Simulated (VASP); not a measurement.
Crystal: CuF.

```
Cu F
1.0
     2.73846    0.00000    0.00000
     0.00000    2.73846    0.00000
     0.00000    0.00000    2.73846
Cu F
1 1
Cartesian
  0.0000 0.0000 0.0000
  1.3692 1.3692 1.3692
```

The cell was built by a generator and needn't be a form met in nature.

Program: VASP 6.6.1. Alike in all runs: task single point; potentials or basis VASP PAW PBE potentials, release 64 (Cu, F); no spin polarisation; cell as given; cutoff (eV) 520; smearing fermi-dirac 0.02 eV; the mesh is coarse, so values aren't converged.

Order these runs on this cell by their pressure, lowest first.
A. level PBE; k mesh 6 × 6 × 6
B. level HSE06; k mesh 4 × 4 × 4; exchange at q = 0 truncated; grid for exact exchange (PRECFOCK) Normal; screening parameter 0.2079 1/A
C. level r2SCAN; k mesh 6 × 6 × 6

C (0.1 GPa), B (3.2 GPa), A (6.6 GPa).

Caveats: all runs use coarse meshes; the run has no spin polarisation; the PAW data sets were made with another functional, which shifts forces and pressure a little (some runs).

Not every run made on this cell is shown here.

Wall-clock times with 2 atoms in the input: PBE single point, 3.8 s; r2SCAN single point, 11 s; HSE06 single point, 5.4 min. They ran on one MPI rank of Intel Xeon 6975P-C (Granite Rapids). The times give a sense of scale, and aren't a controlled comparison. The hosts were shared with other jobs, which can slow a run.
